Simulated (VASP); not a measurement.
Computed with vdW-DF2, VASP's PBE PAW potentials (set 64) (plane waves; VASP).

The input files of a VASP run:

**KPOINTS**
```
Automatic mesh
0
Gamma
7 7 4
0 0 0
```

POSCAR:
```
ZrS2
1
    1.8513761631    -3.2066776023     0.0000000000
    1.8513761631     3.2066776023     0.0000000000
    0.0000000000     0.0000000000     5.9055438756
Zr S
1 2
Direct
  0.0000000000   0.0000000000   0.0000000000
  0.3333330000   0.6666670000   0.2406077012
  0.6666670000   0.3333330000   0.7593922988
```

INCAR:
```
SYSTEM = ZrS2
PREC = Accurate
ENCUT = 520
EDIFF = 1E-7
NELM = 100
ALGO = Normal
LREAL = .FALSE.
LASPH = .TRUE.
ISMEAR = 0
SIGMA = 0.05
GGA = ML
ZAB_VDW = -1.8867
LUSE_VDW = .TRUE.
AGGAC = 0.0
LMAXMIX = 4
LWAVE = .FALSE.
LCHARG = .FALSE.
ISIF = 4
IBRION = 2
NSW = 30
EDIFFG = -0.01
```

POTCAR, in this order: Zr_sv S (PBE.64 set). Program: vasp_std.

Output

**OSZICAR**
```
       N       E                     dE             d eps       ncg     rms          rms(c)
DAV:   1     0.184736051583E+03    0.18474E+03   -0.12209E+04   896   0.138E+03
DAV:   2    -0.765412611846E+01   -0.19239E+03   -0.19046E+03  1192   0.315E+02
DAV:   3    -0.174386459031E+02   -0.97845E+01   -0.97701E+01  1640   0.676E+01
DAV:   4    -0.175812707891E+02   -0.14262E+00   -0.14260E+00  1256   0.819E+00
DAV:   5    -0.175869183377E+02   -0.56475E-02   -0.56475E-02  1480   0.110E+00    0.155E+01
DAV:   6    -0.148062311176E+02    0.27807E+01   -0.12337E+01  1024   0.186E+01    0.803E+00
DAV:   7    -0.148027502329E+02    0.34809E-02   -0.70087E-01  1392   0.514E+00    0.454E+00
DAV:   8    -0.148204819203E+02   -0.17732E-01   -0.11893E-01  1200   0.254E+00    0.721E-01
DAV:   9    -0.148219258088E+02   -0.14439E-02   -0.18872E-02  1312   0.859E-01    0.531E-01
DAV:  10    -0.148222922541E+02   -0.36645E-03   -0.16999E-03  1296   0.313E-01    0.201E-01
DAV:  11    -0.148223683108E+02   -0.76057E-04   -0.18236E-04  1232   0.112E-01    0.760E-02
DAV:  12    -0.148224085616E+02   -0.40251E-04   -0.65248E-05  1264   0.792E-02    0.222E-02
DAV:  13    -0.148224094324E+02   -0.87075E-06   -0.25658E-06  1296   0.131E-02    0.774E-03
DAV:  14    -0.148224096074E+02   -0.17501E-06   -0.11814E-06  1168   0.807E-03    0.349E-03
DAV:  15    -0.148224095655E+02    0.41905E-07   -0.57871E-08   888   0.193E-03
   1 F= -.14822410E+02 E0= -.14822410E+02  d E =-.148224E+02
       N       E                     dE             d eps       ncg     rms          rms(c)
DAV:   1    -0.148542882636E+02   -0.31879E-01   -0.31594E+00   896   0.972E+00    0.110E+00
DAV:   2    -0.148587093499E+02   -0.44211E-02   -0.13120E-01  1016   0.227E+00    0.505E-01
DAV:   3    -0.148577537972E+02    0.95555E-03   -0.42639E-03  1416   0.420E-01    0.316E-01
DAV:   4    -0.148574802991E+02    0.27350E-03   -0.22524E-03  1040   0.291E-01    0.761E-02
DAV:   5    -0.148574738957E+02    0.64035E-05   -0.20211E-04  1160   0.923E-02    0.505E-02
DAV:   6    -0.148574719382E+02    0.19575E-05   -0.39017E-05  1072   0.411E-02    0.219E-02
DAV:   7    -0.148574708244E+02    0.11138E-05   -0.99010E-06  1152   0.191E-02    0.682E-03
DAV:   8    -0.148574708112E+02    0.13208E-07   -0.24354E-07  1096   0.402E-03
   2 F= -.14857471E+02 E0= -.14857471E+02  d E =-.350612E-01
       N       E                     dE             d eps       ncg     rms          rms(c)
DAV:   1    -0.148643580927E+02   -0.68873E-02   -0.28392E+00   896   0.922E+00    0.104E+00
DAV:   2    -0.148686698949E+02   -0.43118E-02   -0.11940E-01  1000   0.215E+00    0.468E-01
DAV:   3    -0.148678769996E+02    0.79290E-03   -0.37153E-03  1424   0.395E-01    0.287E-01
DAV:   4    -0.148676167515E+02    0.26025E-03   -0.21188E-03  1064   0.282E-01    0.697E-02
DAV:   5    -0.148676121169E+02    0.46346E-05   -0.19468E-04  1160   0.903E-02    0.460E-02
DAV:   6    -0.148676102722E+02    0.18447E-05   -0.39615E-05  1040   0.406E-02    0.215E-02
DAV:   7    -0.148676092905E+02    0.98170E-06   -0.92495E-06  1128   0.192E-02    0.611E-03
DAV:   8    -0.148676092942E+02   -0.36898E-08   -0.25765E-07  1096   0.431E-03
   3 F= -.14867609E+02 E0= -.14867609E+02  d E =-.451997E-01
       N       E                     dE             d eps       ncg     rms          rms(c)
DAV:   1    -0.148676214720E+02   -0.12181E-04   -0.49154E-03   896   0.384E-01    0.484E-02
DAV:   2    -0.148676300635E+02   -0.85915E-05   -0.21197E-04  1016   0.903E-02    0.208E-02
DAV:   3    -0.148676287852E+02    0.12783E-05   -0.58647E-06  1432   0.160E-02    0.124E-02
DAV:   4    -0.148676286737E+02    0.11147E-06   -0.47796E-06  1040   0.131E-02    0.284E-03
DAV:   5    -0.148676286633E+02    0.10426E-07   -0.44060E-07  1008   0.430E-03
   4 F= -.14867629E+02 E0= -.14867629E+02  d E =-.452191E-01
       N       E                     dE             d eps       ncg     rms          rms(c)
DAV:   1    -0.148803251504E+02   -0.12696E-01   -0.60655E-01   896   0.625E+00    0.615E-01
DAV:   2    -0.148721630091E+02    0.81621E-02   -0.35735E-02  1032   0.124E+00    0.323E-01
DAV:   3    -0.148708582061E+02    0.13048E-02   -0.33217E-03  1216   0.382E-01    0.135E-01
DAV:   4    -0.148705201442E+02    0.33806E-03   -0.87053E-04  1248   0.219E-01    0.491E-02
DAV:   5    -0.148705070293E+02    0.13115E-04   -0.12319E-04  1192   0.750E-02    0.185E-02
DAV:   6    -0.148705062852E+02    0.74413E-06   -0.15599E-05  1184   0.252E-02    0.890E-03
DAV:   7    -0.148705068629E+02   -0.57771E-06   -0.35811E-06  1152   0.139E-02    0.400E-03
DAV:   8    -0.148705069233E+02   -0.60469E-07   -0.19545E-07   848   0.420E-03
   5 F= -.14870507E+02 E0= -.14870507E+02  d E =-.287826E-02
       N       E                     dE             d eps       ncg     rms          rms(c)
DAV:   1    -0.148736227809E+02   -0.31159E-02   -0.17023E-01   896   0.331E+00    0.327E-01
DAV:   2    -0.148713418307E+02    0.22810E-02   -0.99861E-03  1016   0.654E-01    0.171E-01
DAV:   3    -0.148709776031E+02    0.36423E-03   -0.94097E-04  1240   0.201E-01    0.717E-02
DAV:   4    -0.148708829967E+02    0.94606E-04   -0.24476E-04  1232   0.116E-01    0.258E-02
DAV:   5    -0.148708793382E+02    0.36585E-05   -0.34927E-05  1192   0.395E-02    0.990E-03
DAV:   6    -0.148708790677E+02    0.27055E-06   -0.44602E-06  1168   0.136E-02    0.470E-03
DAV:   7    -0.148708791983E+02   -0.13066E-06   -0.10221E-06  1152   0.742E-03    0.216E-03
DAV:   8    -0.148708792137E+02   -0.15380E-07   -0.53250E-08   544   0.223E-03
   6 F= -.14870879E+02 E0= -.14870879E+02  d E =-.325055E-02
```

File OUTCAR:
```
------------------------ aborting loop because EDIFF is reached ----------------------------------------
  FORCE on cell =-STRESS in cart. coord.  units (eV):
  Direction    XX          YY          ZZ          XY          YZ          ZX
  --------------------------------------------------------------------------------------
  Total        0.9498386      0.9498386      0.9552773      0.0000000      0.0000000     -0.0000000
  in kB       21.7030383     21.7030387     21.8273092      0.0000000      0.0000000     -0.0000000
  external PRESSURE =      21.7444621 kB  Pullay stress =       0.0000000 kB
  volume of cell :       70.12
      direct lattice vectors                 reciprocal lattice vectors
     1.869760920 -3.238520942 -0.000000000     0.267413868 -0.154391467  0.000000000
     1.869760920  3.238520942  0.000000000     0.267413868  0.154391467 -0.000000000
    -0.000000000  0.000000000  5.789980200     0.000000000 -0.000000000  0.172712162
 POSITION                                       TOTAL-FORCE (eV/Angst)
 -----------------------------------------------------------------------------------
      0.00000      0.00000      0.00000         0.000000     -0.000000      0.000000
      1.86976      1.07951      1.45731        -0.000000      0.000000      0.003204
      1.86976     -1.07951      4.33267         0.000000     -0.000000     -0.003204
 -----------------------------------------------------------------------------------
    total drift:                                0.000000     -0.000000      0.000000
  FREE ENERGIE OF THE ION-ELECTRON SYSTEM (eV)
  ---------------------------------------------------
  free  energy   TOTEN  =       -14.8708792137 eV

  energy  without entropy=      -14.8708792137  energy(sigma->0) =      -14.87087921

 reached required accuracy - stopping structural energy minimisation
```
(Selected blocks of OUTCAR.)

CONTCAR:
```
ZrS2
   1.00000000000000
     1.8697609199910972   -3.2385209417422955   -0.0000000000000000
     1.8697609199910972    3.2385209417422955    0.0000000000000000
    -0.0000000000000000    0.0000000000000000    5.7899802001066565
  Zr              S
     1     2
Direct
     0.0000000000000000    0.0000000000000000    0.0000000000000000
     0.3333330000000032    0.6666669999999968    0.2516945439546056
     0.6666669999999968    0.3333330000000032    0.7483054560453944
```

The compound is ZrS2 in the 1T layered structure. This cell is one point of a volume scan, at 0.94 of the reference volume. Symmetry was kept, so distortions that lower it aren't found.
